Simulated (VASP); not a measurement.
# ZrFe5Co14 in VASP: a series of runs

ZrFe5Co14 is run at these levels: PBE; tasks: single point.

All numbers are computed with VASP 6.6.1; they aren't measurements. Logs are shortened: lines on timing, memory, paths and dates and some standing lists are left out, and cuts for length are marked.

### 1 The cell of the first run

The cell holds a disordered packing, 20 atoms: a = 6.049 Å, b = 6.486 Å, c = 6.075 Å, α = 90.43°, β = 94.19°, γ = 91.07°.

### 2 Single point, PBE

Input file INCAR:

```
PREC = Accurate
ENCUT = 520
EDIFF = 1E-6
ISMEAR = -1
SIGMA = 0.05
LREAL = Auto
LASPH = T
NELM = 60
ALGO = Normal
ISIF = 2
LWAVE = F
LCHARG = F
GGA = PE
ISYM = 0
NBANDS = 105
```

Input file KPOINTS:

```
Automatic mesh
0
Gamma
  1 1 1
  0.25 0.25 0.25
```

Input file POSCAR:

```
ZrFe5Co14
1.0
    6.0449880000     -0.0587590000     -0.2216450000
   -0.0587590000      6.4854100000     -0.0245630000
   -0.2216450000     -0.0245630000      6.0708720000
Co Fe Zr
14 5 1
Direct
    0.6949268441      0.0762312238      0.1320903369
    0.8980943310      0.5580484620      0.7067927741
    0.8421620306      0.8404658612      0.4784066220
    0.3441020664      0.3227216149      0.2110855761
    0.7301467099      0.3931776157      0.3619814401
    0.5942441738      0.4487557003      0.9685915032
    0.2316462506      0.8212698118      0.5994442122
    0.4981976818      0.7222694581      0.2568484610
    0.6005061088      0.8048960889      0.7807680411
    0.8478903894      0.7033578234      0.0996486573
    0.6936000958      0.2146546188      0.7416831642
    0.9610393221      0.9378243213      0.8492253402
    0.5225505448      0.0546590567      0.4454197529
    0.4673123173      0.4948280565      0.5840093318
    0.1725005040      0.9311249961      0.2160324081
    0.3708824497      0.0499773879      0.8924060391
    0.2341293692      0.6356308173      0.9618227174
    0.9994685035      0.3144333181      0.0352650529
    0.1200720994      0.5822775933      0.3181048563
    0.1054100001      0.2065460630      0.5600340430
```

Potentials or basis: VASP PAW PBE potentials, release 64 (Co, Fe, Zr_sv).

Launch:

```bash
> cat potpaw_PBE.64/Co/POTCAR potpaw_PBE.64/Fe/POTCAR potpaw_PBE.64/Zr_sv/POTCAR > POTCAR
> mpirun -np 1 vasp_std > vasp.out
```

OUTCAR:

```text
PREC = Accurate
   ENCUT = 520
   EDIFF = 1E-6
   ISMEAR = -1
   LREAL = Auto
   LASPH = T
   NELM = 60
   ISIF = 2
   GGA = PE
   ISYM = 0

 ion  position               nearest neighbor table
   1  0.695  0.076  0.132-  13 2.24  16 2.36   5 2.47  18 2.49  11 2.54  12 2.60  10 2.62   6 2.68
                             8 2.70   3 2.72   4 2.75   9 2.78  15 3.06
   2  0.898  0.558  0.707-   3 2.32   5 2.49   9 2.49  17 2.51  11 2.55  18 2.60  10 2.60   6 2.61
                            12 2.62  14 2.68   7 2.74  20 2.79  19 2.80
   3  0.842  0.840  0.478-   2 2.32  12 2.39  13 2.40   7 2.42   9 2.44  10 2.46   8 2.50  19 2.63
                            15 2.70   1 2.72  20 2.85   5 3.03  11 3.08
   4  0.344  0.323  0.211-  18 2.27  19 2.30   6 2.33  13 2.47   5 2.48  14 2.57  17 2.61  16 2.63
                            15 2.73   8 2.74   1 2.75  20 2.75
   5  0.730  0.393  0.362-  14 2.26   1 2.47   4 2.48   2 2.49   6 2.50  13 2.58  11 2.61   8 2.63
                            19 2.67  10 2.69  18 2.71  20 2.79   3 3.03
   6  0.594  0.449  0.969-  11 2.17  10 2.33   4 2.33  14 2.43   5 2.50  17 2.51   9 2.58   8 2.59
                             2 2.61  18 2.62   1 2.68  16 2.91
   7  0.232  0.821  0.599-  19 2.35  16 2.40   9 2.42   3 2.42  12 2.44  15 2.44  17 2.52  13 2.53
                            14 2.58  20 2.63   2 2.74   8 2.80
   8  0.498  0.722  0.257-  17 2.37  10 2.39  15 2.41  13 2.43   3 2.50  19 2.50  14 2.50   6 2.59
                             5 2.63   1 2.70   4 2.74   7 2.80   9 3.05
   9  0.601  0.805  0.781-  16 2.26  12 2.34   7 2.42  14 2.43   3 2.44  10 2.46   2 2.49   6 2.58
                            13 2.63  11 2.72  17 2.76   1 2.78   8 3.05
  10  0.848  0.703  0.100-  19 2.20  12 2.29   6 2.33   8 2.39   9 2.46   3 2.46  15 2.49  17 2.58
                             2 2.60   1 2.62   5 2.69  18 2.74
  11  0.694  0.215  0.742-   6 2.17  13 2.25  16 2.45  14 2.45  12 2.50   1 2.54   2 2.55  18 2.55
                             5 2.61   9 2.72  20 2.80   3 3.08
  12  0.961  0.938  0.849-  10 2.29   9 2.34   3 2.39   7 2.44  15 2.49  11 2.50  16 2.57   1 2.60
                             2 2.62  17 2.65  20 2.66  18 2.68
  13  0.523  0.055  0.445-   1 2.24  11 2.25   3 2.40   8 2.43   4 2.47   7 2.53  15 2.56   5 2.58
                             9 2.63  20 2.86  16 2.93  14 3.00
  14  0.467  0.495  0.584-   5 2.26   9 2.43   6 2.43  11 2.45   8 2.50   4 2.57   7 2.58  19 2.63
                             2 2.68  20 2.85  17 2.93  13 3.00
  15  0.173  0.931  0.216-  19 2.37   8 2.41   7 2.44  12 2.49  10 2.49  16 2.50  17 2.50  13 2.56
                             3 2.70   4 2.73  20 2.80  18 2.91   1 3.06
  16  0.371  0.050  0.892-   9 2.26   1 2.36   7 2.40  11 2.45  15 2.50  12 2.57   4 2.63  20 2.70
                            17 2.84   6 2.91  13 2.93  18 3.02
  17  0.234  0.636  0.962-  19 2.35   8 2.37  15 2.50   2 2.51   6 2.51   7 2.52  18 2.56  10 2.58
                             4 2.61  12 2.65   9 2.76  16 2.84  14 2.93
  18  0.999  0.314  0.035-   4 2.27   1 2.49  19 2.50  11 2.55  17 2.56   2 2.60   6 2.62  12 2.68
                             5 2.71  10 2.74  15 2.91  16 3.02  20 3.08  20 3.29
  19  0.120  0.582  0.318-  10 2.20   4 2.30  17 2.35   7 2.35  15 2.37  18 2.50   8 2.50   3 2.63
                            14 2.63   5 2.67   2 2.80  20 2.86
  20  0.105  0.207  0.560-   7 2.63  12 2.66  16 2.70   4 2.75   5 2.79   2 2.79  15 2.80  11 2.80
                            14 2.85   3 2.85  13 2.86  19 2.86  18 3.08  18 3.29

IMPORTANT INFORMATION: All symmetrisations will be switched off!
NOSYMM: (Re-)initialisation of all symmetry stuff for point group C_1.

----------------------------------------------------------------------------------------

                                     Primitive cell

  volume of cell :     237.6600

  direct lattice vectors                    reciprocal lattice vectors
     6.044988000 -0.058759000 -0.221645000     0.165663105  0.001523869  0.006054456
    -0.058759000  6.485410000 -0.024563000     0.001523869  0.154208637  0.000679570
    -0.221645000 -0.024563000  6.070872000     0.006054456  0.000679570  0.164944778

  length of vectors
     6.049335422  6.485722691  6.074966394     0.165780707  0.154217663  0.165057257

  position of ions in fractional coordinates (direct lattice)
     0.694926844  0.076231224  0.132090337
     0.898094331  0.558048462  0.706792774
     0.842162031  0.840465861  0.478406622
     0.344102066  0.322721615  0.211085576
     0.730146710  0.393177616  0.361981440
     0.594244174  0.448755700  0.968591503
[... 12 lines left out ...]
     0.120072099  0.582277593  0.318104856
     0.105410000  0.206546063  0.560034043

  ion indices of the primitive-cell ions
   primitive index   ion index
                 1           1
                 2           2
                 3           3
                 4           4
                 5           5
[... 41 lines left out ...]
   NGXF,Y,Z  is equivalent  to a cutoff of  26.38, 24.61, 26.27 a.u.
 SYSTEM =  unknown system
   PREC   = accura    normal or accurate (medium, high low for compatibility)
   ISTART =      0    job   : 0-new  1-cont  2-samecut
   ICHARG =      2    charge: 1-file 2-atom 10-const
   ISPIN  =      1    spin polarized calculation?
   LNONCOLLINEAR =      F non collinear calculations
   LSORBIT =      F    spin-orbit coupling
   LASPH  =      T    aspherical Exc in radial PAW
   ENCUT  =  520.0 eV  38.22 Ry    6.18 a.u.  11.25 12.06 11.30*2*pi/ulx,y,z
   NELM   =     60;   NELMIN=  2; NELMDL= -5     # of ELM steps
   EDIFF  = 0.1E-05   stopping-criterion for ELM
   LREAL  =      T    real-space projection
   EDIFFG = 0.1E-04   stopping-criterion for IOM
   NSW    =      0    number of steps for IOM
   IBRION =     -1    ionic relax: 0-MD 1-quasi-New 2-CG
   NFREE  =      0    steps in history (QN), initial steepest desc. (CG)
   ISIF   =      2    stress and relaxation
   ISYM   =      0    0-nonsym 1-usesym 2-fastsym
   POTIM  = 0.5000    time-step for ionic-motion
   TEBEG  =    0.0;   TEEND  =   0.0 temperature during run
   PSTRESS=    0.0 pullay stress
   NELECT =     178.0000    total number of electrons
   NUPDOWN=      -1.0000    fix difference up-down
   EMIN   =  10.00;   EMAX   =-10.00  energy-range for DOS
   EFERMI =   0.00;   METHOD = LEGACY
   ISMEAR =    -1;   SIGMA  =   0.05  broadening in eV -4-tet -1-fermi 0-gaus
   EFERMI_NEDOS =   21; number of points for ismear=-14 and -15
   IALGO  =     38    algorithm
   IMIX   =      4    mixing-type and parameters
     AMIX     =   0.40;   BMIX     =  1.00
     AMIX_MAG =   1.60;   BMIX_MAG =  1.00
  volume/ion in A,a.u.               =      11.88        80.19
  Fermi-wavevector in a.u.,A,eV,Ry     =   1.486721  2.809495 30.073493  2.210339
  Thomas-Fermi vector in A             =   2.599972
   LORBIT       =      0    0 simple, 1 ext, 2 COOP (PROOUT), +10 PAW based schemes
   GGA     = PE    functional components
   LHFCALC =     F    Hartree Fock is set to
   AEXX    =    0.0000 exact exchange contribution
   IVDW    =     0    specifies the selected vdW correction
   LEPSILON=     F    determine dielectric tensor
   LRPA    =     F    only Hartree local field effects (RPA)
 non-spin polarized calculation
  energy-cutoff  :      520.00
  volume of cell :      237.66
 maximum number of plane-waves:      6394
 NGX is ok and might be reduce to    48
   NGX = 23   NGY = 25   NGZ = 23

 number of electron     177.9999989 magnetization

 Free energy of the ion-electron system (eV)
  ---------------------------------------------------
  ext. energy  EPLUGINS =         0.00000000
  ---------------------------------------------------
  free energy    TOTEN  =      -142.22478175 eV

  energy without entropy =     -141.78843874  energy(sigma->0) =     -142.00661025

 E-fermi :   8.6131     XC(G=0): -12.9546

 val. band max:        8.5899819114   @ k =   0.2500   0.2500   0.2500
 cond. band min:       8.6285011243   @ k =   0.2500   0.2500   0.2500
 fundamental gap:      0.0385192130
 Fermi energy:         8.6131277260

 k-point     1 :       0.2500    0.2500    0.2500
  band No.  band energies     occupation
      1     -39.9950      2.00000
      2     -18.0722      2.00000
      3     -18.0654      2.00000
      4     -18.0545      2.00000
      5       1.1247      2.00000
      6       2.6724      2.00000
[... 93 lines left out ...]
    100       8.9707      0.00157
    101       9.0088      0.00073
 [bands above 101 left out]

------------------------ aborting loop because EDIFF is reached ----------------------------------------

  FORCE on cell =-STRESS in cart. coord.  units (eV):
  Direction    XX          YY          ZZ          XY          YZ          ZX
  --------------------------------------------------------------------------------------
  -------------------------------------------------------------------------------------
  Total      -15.1866678    -24.1451594    -14.0518501     -2.1671494      1.3348422      4.6720973
  in kB     -102.3804454   -162.7738356    -94.7301077    -14.6097697      8.9987968     31.4967975
  external PRESSURE =    -119.9614629 kB  Pullay stress =       0.0000000 kB

 VOLUME and BASIS-vectors are now :
 -----------------------------------------------------------------------------
  energy-cutoff  :      520.00
  volume of cell :      237.66
      direct lattice vectors                 reciprocal lattice vectors
     6.044988000 -0.058759000 -0.221645000     0.165663105  0.001523869  0.006054456
    -0.058759000  6.485410000 -0.024563000     0.001523869  0.154208637  0.000679570
    -0.221645000 -0.024563000  6.070872000     0.006054456  0.000679570  0.164944778

 POSITION                                       TOTAL-FORCE (eV/Angst)
 -----------------------------------------------------------------------------------
      4.16707      0.45031      0.64600         0.785038     -0.173430     -0.940298
      5.23952      3.54904      4.07808         0.231905      0.011154      0.679365
      4.93544      5.38953      2.69704         0.053272      0.046685     -0.993015
      2.01434      2.06758      1.19728         0.323206     -0.613577      0.156409
      4.31039      2.49812      2.02605         0.924140      0.139006     -0.568830
      3.35115      2.85166      5.73746        -0.080820      0.553529      0.213433
[... 12 lines left out ...]
      0.62111      3.76144      1.89026         0.220099     -0.322122      0.902989
      0.50094      1.31959      3.37146        -0.158561      0.552149     -0.273495
 -----------------------------------------------------------------------------------
    total drift:                                0.001775      0.002186     -0.002340

  FREE ENERGIE OF THE ION-ELECTRON SYSTEM (eV)
  ---------------------------------------------------
  free  energy   TOTEN  =      -142.2247817537 eV

  energy  without entropy=     -141.7884387385  energy(sigma->0) =     -142.00661025
```

Run time: 5.7 min. Hardware: 1 thread of AMD EPYC 7R43 (Zen 3), shared host; peak memory 0.3 GiB.

Results:

```
Free energy   : -142.2248 eV
Pressure      : -12.0 GPa
Largest force : 1.309 eV/Å
```

Forces in eV/Å, atoms in the order of the input:
```
Co   0.785 -0.173 -0.940
Co   0.232  0.011  0.679
Co   0.053  0.047 -0.993
Co   0.323 -0.614  0.156
Co   0.924  0.139 -0.569
Co  -0.081  0.554  0.213
Co   0.186 -0.445  0.194
Co  -0.302 -0.203  0.656
Co  -0.420 -0.445  0.015
Co  -0.111 -0.262  0.117
Co   0.646 -0.772 -0.211
Co   0.813  0.639  0.320
Co  -0.962  0.110  0.390
Co  -0.387  0.374 -0.128
Fe   0.061  0.498 -0.728
Fe  -0.949  0.195  0.880
Fe  -0.157  0.082 -0.597
Fe  -0.715  0.036 -0.083
Fe   0.220 -0.322  0.903
Zr  -0.159  0.552 -0.273
```

Levels at points of the mesh, in eV from the Fermi level:
```tsv
k point	band 87	band 88	band 89	band 90	band 91	band 92
(0.25, 0.25, 0.25)	-0.09	-0.03	-0.02	0.02	0.06	0.09
```

Caveat: the k points lie up to 1.04 Å⁻¹ apart; the atoms stand as in a frame of molecular dynamics; the run has no spin polarisation. Spin polarisation is off, so any magnetic state and its effect on volume and gap are missing.

### 3 Single point, PBE

Input file INCAR:

```
SYSTEM = ZrFe5Co14
PREC = Accurate
ENCUT = 520
EDIFF = 1E-6
ISMEAR = -1
SIGMA = 0.05
LREAL = Auto
LASPH = .TRUE.
NELM = 100
ALGO = Normal
ISIF = 2
LWAVE = .FALSE.
LCHARG = .TRUE.
GGA = PE
LELF = .TRUE.
LVHAR = .TRUE.
NBANDS = 105
ISYM = 0
```

KPOINTS is that of step 2.

Input file POSCAR:

```
ZrFe5Co14
1.0
    6.0449880000     -0.0587590000     -0.2216450000
   -0.0587590000      6.4854100000     -0.0245630000
   -0.2216450000     -0.0245630000      6.0708720000
Co Fe Zr
14 5 1
Direct
    0.7172400869      0.0389952763      0.1124473585
    0.8899860512      0.5880583269      0.7133356518
    0.8280193580      0.8593921279      0.4665436200
    0.3346712528      0.3203467047      0.2032640263
    0.7268479979      0.3813647245      0.3342318346
    0.5908998502      0.4407945244      0.9603278134
    0.2308253811      0.8171106228      0.6090597825
    0.4957668921      0.7034112366      0.2779587748
    0.5845368677      0.7989944622      0.7913069778
    0.8389514671      0.6769103844      0.0936541485
    0.6713457100      0.1821954542      0.7189927060
    0.9677829367      0.9636296295      0.8491746958
    0.4867598225      0.0462096774      0.4262990439
    0.4783498591      0.4871902726      0.5875221400
    0.1613550690      0.9289236579      0.2307420904
    0.3471682162      0.0547643980      0.9220501235
    0.2260880582      0.6490374622      0.9684216032
    0.9695900510      0.3123466160      0.0372399479
    0.1085947520      0.5793684927      0.3325040475
    0.1043727809      0.2279141270      0.5600992674
```

Potentials or basis: VASP PAW PBE potentials, release 64 (Co, Fe, Zr_sv).

Launch:

```bash
> cat potpaw_PBE.64/Co/POTCAR potpaw_PBE.64/Fe/POTCAR potpaw_PBE.64/Zr_sv/POTCAR > POTCAR
> mpirun -np 1 vasp_std > vasp.out
```

Wall time 5.7 min (1 thread of AMD EPYC 7R43 (Zen 3), shared host); peak memory 0.29 GiB.

It converged, with:

| Quantity | Value |
| --- | --- |
| Free energy | -142.5394 eV |
| Pressure | -12.4 GPa |
| Largest force | 1.042 eV/Å |

Forces in eV/Å, atoms in the order of the input:
```
Co  -0.356  0.444 -0.099
Co   0.443 -0.730 -0.031
Co   0.712  0.143 -0.104
Co   0.175  0.054  0.310
Co   0.438 -0.028  0.430
Co  -0.636 -0.415 -0.471
Co  -0.233 -0.108 -0.061
Co  -0.700  0.108 -0.115
Co  -0.077  0.362  0.388
Co   0.337  0.580  0.064
Co   0.408  0.047  0.563
Co   0.187 -0.757  0.156
Co   0.101  0.201 -0.240
Co  -0.725  0.269 -0.534
Fe  -0.374  0.296 -0.927
Fe  -0.136 -0.368  0.092
Fe  -0.211  0.223 -0.005
Fe   0.282 -0.070  0.002
Fe   0.440 -0.175  0.344
Zr  -0.072 -0.077  0.240
```

Stress tensor (GPa, compression positive):
```
 -9.39  -0.97   2.89
 -0.97 -16.94  -0.21
  2.89  -0.21 -10.85
```

Levels at points of the mesh, in eV from the Fermi level:
| k point | band 87 | band 88 | band 89 | band 90 | band 91 | band 92 |
| --- | --- | --- | --- | --- | --- | --- |
| (0.25, 0.25, 0.25) | -0.07 | -0.07 | -0.02 | 0.03 | 0.04 | 0.12 |

Caveat: the k points lie up to 1.04 Å⁻¹ apart; the atoms stand as in a frame of molecular dynamics; the run has no spin polarisation.

### 4 Single point, PBE

Input file INCAR:

```
PREC     = Accurate       # precision mode
ENCUT    = 520            # plane-wave cutoff, eV
EDIFF    = 1E-7           # SCF threshold, eV
ISMEAR   = -1             # smearing method
SIGMA    = 0.05           # smearing width, eV
LREAL    = Auto         
LASPH    = True           # aspherical terms in the spheres
NELM     = 60             # most SCF steps
ALGO     = Normal         # electronic algorithm
ISIF     = 2              # what is computed and relaxed
LWAVE    = False          # write WAVECAR
LCHARG   = False          # write CHGCAR
GGA      = PE             # functional
NBANDS   = 105            # bands
ISYM     = 0
```

KPOINTS is that of step 3.

Input file POSCAR:

```
ZrFe5Co14
1.0
    6.0449880000     -0.0587590000     -0.2216450000
   -0.0587590000      6.4854100000     -0.0245630000
   -0.2216450000     -0.0245630000      6.0708720000
Co Fe Zr
14 5 1
Direct
    0.7051510727      0.0602866127      0.1047277936
    0.8792459306      0.5462081108      0.7181098488
    0.8361733416      0.8509765508      0.4657054501
    0.3346559632      0.3261222169      0.1912322251
    0.7294614418      0.3914126903      0.3589688188
    0.5683694259      0.4294258365      0.9369700478
    0.2494006125      0.8188632498      0.5929397188
    0.4741280090      0.7216475443      0.2675126294
    0.5870710085      0.8096707454      0.7999447684
    0.8254756079      0.6753344365      0.0949634222
    0.7106640427      0.1890071383      0.7177411604
    0.9636846661      0.9194324301      0.8428176227
    0.4996694474      0.0668423182      0.4158597122
    0.4359248027      0.4805428899      0.5736334299
    0.1522012445      0.9386208447      0.1987875858
    0.3410621094      0.0553054495      0.8983449460
    0.2340172520      0.6687000648      0.9586967133
    0.9647443731      0.3130619034      0.0337248926
    0.1023935137      0.5660869207      0.3386490118
    0.1025802801      0.2096127892      0.5547516280
```

Launch:

```bash
> cat potpaw_PBE.64/Co/POTCAR potpaw_PBE.64/Fe/POTCAR potpaw_PBE.64/Zr_sv/POTCAR > POTCAR
> mpirun -np 1 vasp_std > vasp.out
```

Run time: 6 min. Hardware: 1 thread of AMD EPYC 7R43 (Zen 3), shared host; peak memory 0.31 GiB.

Results (log left out):

- Free energy: -142.5661 eV
- Pressure: -12.8 GPa
- Largest force: 0.994 eV/Å

Forces on the atoms (eV/Å):
```
Co   0.192 -0.151 -0.214
Co   0.049  0.549  0.048
Co  -0.107 -0.203 -0.222
Co  -0.230 -0.142  0.188
Co   0.184  0.084 -0.601
Co   0.177  0.201  0.432
Co  -0.428 -0.180 -0.662
Co  -0.215 -0.287  0.428
Co   0.127 -0.363 -0.025
Co   0.338 -0.033  0.017
Co  -0.542 -0.496 -0.121
Co   0.203  0.378 -0.007
Co  -0.235 -0.183  0.292
Co   0.483  0.238 -0.390
Fe   0.004 -0.091  0.600
Fe   0.203  0.196  0.684
Fe  -0.336 -0.484 -0.222
Fe   0.288  0.004  0.181
Fe   0.091  0.941 -0.307
Zr  -0.245  0.022 -0.099
```

Stress tensor (GPa, compression positive):
```
 -9.63  -1.69   2.97
 -1.69 -18.31  -0.19
  2.97  -0.19 -10.36
```

Levels at points of the mesh, in eV from the Fermi level:
| k point | band 84 | band 85 | band 86 | band 87 | band 88 | band 89 | band 90 | band 91 | band 92 | band 93 |
| --- | --- | --- | --- | --- | --- | --- | --- | --- | --- | --- |
| (0.25, 0.25, 0.25) | -0.22 | -0.19 | -0.17 | -0.12 | -0.04 | 0.00 | 0.02 | 0.05 | 0.09 | 0.12 |

Caveat: the k points lie up to 1.04 Å⁻¹ apart; the atoms stand as in a frame of molecular dynamics; the run has no spin polarisation. Spin polarisation is off, so any magnetic state and its effect on volume and gap are missing.

### 5 The runs side by side

| cell | pressure (GPa) | largest force (eV/Å) |
| --- | --- | --- |
| as given, atomic positions A | -12.0 | 1.31 |
| as given, atomic positions B | -12.4 | 1.04 |
| as given, atomic positions C | -12.8 | 0.99 |

Alike in all rows: task single point; level PBE; potentials or basis VASP PAW PBE potentials, release 64 (Co, Fe, Zr_sv); no spin polarisation; k mesh 1 × 1 × 1, shifted; cutoff (eV) 520; smearing fermi-dirac 0.05 eV.

Caveats: all runs use coarse meshes; the atoms stand as in a frame of molecular dynamics; the run has no spin polarisation.

Total energies depend on the potentials used, so only differences within one code and one set of settings carry meaning.
